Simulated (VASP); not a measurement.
All values below come from PBE GGA, VASP's PBE PAW potentials (set 64) (plane waves; VASP).

The input files of a VASP run:

### INCAR
```
# general
SYSTEM =Ge215Sb
PREC   =Normal
ENCUT  =400
LREAL  =Auto   # projection in real space or not
LASPH  =.True.   # aspherical one-centre terms
ISYM   =0
NELECT =866.0

# electronic loop
EDIFF  =1E-5   # SCF stop (eV)
NELM   =100
NELMIN =4
ALGO   =Fast   # Davidson, then RMM-DIIS
LMAXMIX=4

# smearing
ISMEAR =0   # Gaussian
SIGMA  =0.05   # width (eV)

# functional
GGA    =PE   # PBE

# ions
IBRION =2   # conjugate gradients
NSW    =50   # most ionic steps
ISIF   =2
EDIFFG =-0.03

# output
LWAVE  =.False.
LCHARG =.False.
```

File KPOINTS:
```
Automatic mesh
0
Gamma
1 1 1
0 0 0
```

### POSCAR
```
Ge215Sb
1
   17.3510932824     0.0000000000     0.0000000000
    0.0000000000    17.3510932824    -0.0000000000
   -0.0000000000    -0.0000000000    17.3510932824
Ge Sb
215 1
Direct
  0.6666670000   0.0000000000   0.0000000000
  0.7500000000   0.0833330000   0.0833330000
  0.8333330000   0.1666670000   0.0000000000
  0.9166670000   0.2500000000   0.0833330000
  0.8333330000   0.0000000000   0.1666670000
  0.9166670000   0.0833330000   0.2500000000
  0.3333330000   0.0000000000   0.0000000000
  0.4166670000   0.0833330000   0.0833330000
  0.5000000000   0.1666670000   0.0000000000
  0.5833330000   0.2500000000   0.0833330000
  0.6666670000   0.3333330000   0.0000000000
  0.7500000000   0.4166670000   0.0833330000
  0.8333330000   0.5000000000   0.0000000000
  0.9166670000   0.5833330000   0.0833330000
  0.5000000000   0.0000000000   0.1666670000
  0.5833330000   0.0833330000   0.2500000000
  0.6666670000   0.1666670000   0.1666670000
  0.7500000000   0.2500000000   0.2500000000
  0.8333330000   0.3333330000   0.1666670000
  0.9166670000   0.4166670000   0.2500000000
  0.6666670000   0.0000000000   0.3333330000
  0.7500000000   0.0833330000   0.4166670000
  0.8333330000   0.1666670000   0.3333330000
  0.9166670000   0.2500000000   0.4166670000
  0.8333330000   0.0000000000   0.5000000000
  0.9166670000   0.0833330000   0.5833330000
  0.0000000000   0.0000000000   0.0000000000
  0.0833330000   0.0833330000   0.0833330000
  0.1666670000   0.1666670000   0.0000000000
  0.2500000000   0.2500000000   0.0833330000
  0.3333330000   0.3333330000   0.0000000000
  0.4166670000   0.4166670000   0.0833330000
  0.5000000000   0.5000000000   0.0000000000
  0.5833330000   0.5833330000   0.0833330000
  0.6666670000   0.6666670000   0.0000000000
  0.7500000000   0.7500000000   0.0833330000
  0.8333330000   0.8333330000   0.0000000000
  0.9166670000   0.9166670000   0.0833330000
  0.1666670000   0.0000000000   0.1666670000
  0.2500000000   0.0833330000   0.2500000000
  0.3333330000   0.1666670000   0.1666670000
  0.4166670000   0.2500000000   0.2500000000
  0.5000000000   0.3333330000   0.1666670000
  0.5833330000   0.4166670000   0.2500000000
  0.6666670000   0.5000000000   0.1666670000
  0.7500000000   0.5833330000   0.2500000000
  0.8333330000   0.6666670000   0.1666670000
  0.9166670000   0.7500000000   0.2500000000
  0.3333330000   0.0000000000   0.3333330000
  0.4166670000   0.0833330000   0.4166670000
  0.5000000000   0.1666670000   0.3333330000
  0.5833330000   0.2500000000   0.4166670000
  0.6666670000   0.3333330000   0.3333330000
  0.7500000000   0.4166670000   0.4166670000
  0.8333330000   0.5000000000   0.3333330000
  0.9166670000   0.5833330000   0.4166670000
  0.5000000000   0.0000000000   0.5000000000
  0.5833330000   0.0833330000   0.5833330000
  0.6666670000   0.1666670000   0.5000000000
  0.7500000000   0.2500000000   0.5833330000
  0.8333330000   0.3333330000   0.5000000000
  0.9166670000   0.4166670000   0.5833330000
  0.6666670000   0.0000000000   0.6666670000
  0.7500000000   0.0833330000   0.7500000000
  0.8333330000   0.1666670000   0.6666670000
  0.9166670000   0.2500000000   0.7500000000
  0.8333330000   0.0000000000   0.8333330000
  0.9166670000   0.0833330000   0.9166670000
  0.0000000000   0.3333330000   0.0000000000
  0.0833330000   0.4166670000   0.0833330000
  0.1666670000   0.5000000000   0.0000000000
  0.2500000000   0.5833330000   0.0833330000
  0.3333330000   0.6666670000   0.0000000000
  0.4166670000   0.7500000000   0.0833330000
  0.5000000000   0.8333330000   0.0000000000
  0.5833330000   0.9166670000   0.0833330000
  0.0000000000   0.1666670000   0.1666670000
  0.0833330000   0.2500000000   0.2500000000
  0.1666670000   0.3333330000   0.1666670000
  0.2500000000   0.4166670000   0.2500000000
  0.3333330000   0.5000000000   0.1666670000
  0.4166670000   0.5833330000   0.2500000000
  0.5000000000   0.6666670000   0.1666670000
  0.5833330000   0.7500000000   0.2500000000
  0.6666670000   0.8333330000   0.1666670000
  0.7500000000   0.9166670000   0.2500000000
  0.0000000000   0.0000000000   0.3333330000
  0.0833330000   0.0833330000   0.4166670000
  0.1666670000   0.1666670000   0.3333330000
  0.2500000000   0.2500000000   0.4166670000
  0.3338530000   0.3356190000   0.3342540000
  0.5016330000   0.4981000000   0.3312000000
  0.5833330000   0.5833330000   0.4166670000
  0.6666670000   0.6666670000   0.3333330000
  0.7500000000   0.7500000000   0.4166670000
  0.8333330000   0.8333330000   0.3333330000
  0.9166670000   0.9166670000   0.4166670000
  0.1666670000   0.0000000000   0.5000000000
  0.2500000000   0.0833330000   0.5833330000
  0.3333330000   0.1666670000   0.5000000000
  0.4166670000   0.2500000000   0.5833330000
  0.4992700000   0.3324840000   0.4984150000
  0.5833330000   0.4166670000   0.5833330000
  0.6666670000   0.5000000000   0.5000000000
  0.7500000000   0.5833330000   0.5833330000
  0.8333330000   0.6666670000   0.5000000000
  0.9166670000   0.7500000000   0.5833330000
  0.3333330000   0.0000000000   0.6666670000
  0.4166670000   0.0833330000   0.7500000000
  0.5000000000   0.1666670000   0.6666670000
  0.5833330000   0.2500000000   0.7500000000
  0.6666670000   0.3333330000   0.6666670000
  0.7500000000   0.4166670000   0.7500000000
  0.8333330000   0.5000000000   0.6666670000
  0.9166670000   0.5833330000   0.7500000000
  0.5000000000   0.0000000000   0.8333330000
  0.5833330000   0.0833330000   0.9166670000
  0.6666670000   0.1666670000   0.8333330000
  0.7500000000   0.2500000000   0.9166670000
  0.8333330000   0.3333330000   0.8333330000
  0.9166670000   0.4166670000   0.9166670000
  0.0000000000   0.6666670000   0.0000000000
  0.0833330000   0.7500000000   0.0833330000
  0.1666670000   0.8333330000   0.0000000000
  0.2500000000   0.9166670000   0.0833330000
  0.0000000000   0.5000000000   0.1666670000
  0.0833330000   0.5833330000   0.2500000000
  0.1666670000   0.6666670000   0.1666670000
  0.2500000000   0.7500000000   0.2500000000
  0.3333330000   0.8333330000   0.1666670000
  0.4166670000   0.9166670000   0.2500000000
  0.0000000000   0.3333330000   0.3333330000
  0.0833330000   0.4166670000   0.4166670000
  0.1666670000   0.5000000000   0.3333330000
  0.2500000000   0.5833330000   0.4166670000
  0.3333330000   0.6666670000   0.3333330000
  0.4166670000   0.7500000000   0.4166670000
  0.5000000000   0.8333330000   0.3333330000
  0.5833330000   0.9166670000   0.4166670000
  0.0000000000   0.1666670000   0.5000000000
  0.0833330000   0.2500000000   0.5833330000
  0.1666670000   0.3333330000   0.5000000000
  0.2500000000   0.4166670000   0.5833330000
  0.3320290000   0.4985060000   0.5024860000
  0.4166670000   0.5833330000   0.5833330000
  0.5000000000   0.6666670000   0.5000000000
  0.5833330000   0.7500000000   0.5833330000
  0.6666670000   0.8333330000   0.5000000000
  0.7500000000   0.9166670000   0.5833330000
  0.0000000000   0.0000000000   0.6666670000
  0.0833330000   0.0833330000   0.7500000000
  0.1666670000   0.1666670000   0.6666670000
  0.2500000000   0.2500000000   0.7500000000
  0.3333330000   0.3333330000   0.6666670000
  0.4166670000   0.4166670000   0.7500000000
  0.5000000000   0.5000000000   0.6666670000
  0.5833330000   0.5833330000   0.7500000000
  0.6666670000   0.6666670000   0.6666670000
  0.7500000000   0.7500000000   0.7500000000
  0.8333330000   0.8333330000   0.6666670000
  0.9166670000   0.9166670000   0.7500000000
  0.1666670000   0.0000000000   0.8333330000
  0.2500000000   0.0833330000   0.9166670000
  0.3333330000   0.1666670000   0.8333330000
  0.4166670000   0.2500000000   0.9166670000
  0.5000000000   0.3333330000   0.8333330000
  0.5833330000   0.4166670000   0.9166670000
  0.6666670000   0.5000000000   0.8333330000
  0.7500000000   0.5833330000   0.9166670000
  0.8333330000   0.6666670000   0.8333330000
  0.9166670000   0.7500000000   0.9166670000
  0.0000000000   0.8333330000   0.1666670000
  0.0833330000   0.9166670000   0.2500000000
  0.0000000000   0.6666670000   0.3333330000
  0.0833330000   0.7500000000   0.4166670000
  0.1666670000   0.8333330000   0.3333330000
  0.2500000000   0.9166670000   0.4166670000
  0.0000000000   0.5000000000   0.5000000000
  0.0833330000   0.5833330000   0.5833330000
  0.1666670000   0.6666670000   0.5000000000
  0.2500000000   0.7500000000   0.5833330000
  0.3333330000   0.8333330000   0.5000000000
  0.4166670000   0.9166670000   0.5833330000
  0.0000000000   0.3333330000   0.6666670000
  0.0833330000   0.4166670000   0.7500000000
  0.1666670000   0.5000000000   0.6666670000
  0.2500000000   0.5833330000   0.7500000000
  0.3333330000   0.6666670000   0.6666670000
  0.4166670000   0.7500000000   0.7500000000
  0.5000000000   0.8333330000   0.6666670000
  0.5833330000   0.9166670000   0.7500000000
  0.0000000000   0.1666670000   0.8333330000
  0.0833330000   0.2500000000   0.9166670000
  0.1666670000   0.3333330000   0.8333330000
  0.2500000000   0.4166670000   0.9166670000
  0.3333330000   0.5000000000   0.8333330000
  0.4166670000   0.5833330000   0.9166670000
  0.5000000000   0.6666670000   0.8333330000
  0.5833330000   0.7500000000   0.9166670000
  0.6666670000   0.8333330000   0.8333330000
  0.7500000000   0.9166670000   0.9166670000
  0.0000000000   0.8333330000   0.5000000000
  0.0833330000   0.9166670000   0.5833330000
  0.0000000000   0.6666670000   0.6666670000
  0.0833330000   0.7500000000   0.7500000000
  0.1666670000   0.8333330000   0.6666670000
  0.2500000000   0.9166670000   0.7500000000
  0.0000000000   0.5000000000   0.8333330000
  0.0833330000   0.5833330000   0.9166670000
  0.1666670000   0.6666670000   0.8333330000
  0.2500000000   0.7500000000   0.9166670000
  0.3333330000   0.8333330000   0.8333330000
  0.4166670000   0.9166670000   0.9166670000
  0.0000000000   0.8333330000   0.8333330000
  0.0833330000   0.9166670000   0.9166670000
  0.4165060000   0.4155210000   0.4157840000
```

POTCAR, in this order: Ge Sb (PBE.64 set). Program: vasp_gam.

Problem. What will the output report for the largest plane-wave count and the FFT grid (NGX, NGY, NGZ)?

Solution. 
- largest plane-wave count = 47309 (the Gamma-only program stores half of the sphere of plane waves)
- FFT grid (NGX, NGY, NGZ) = 90 × 90 × 90

The cell is a supercell with a defect, built from Ge (diamond): Sb_Ge, charge -1. The run is not spin-polarised, so no state with unpaired spins was tried.
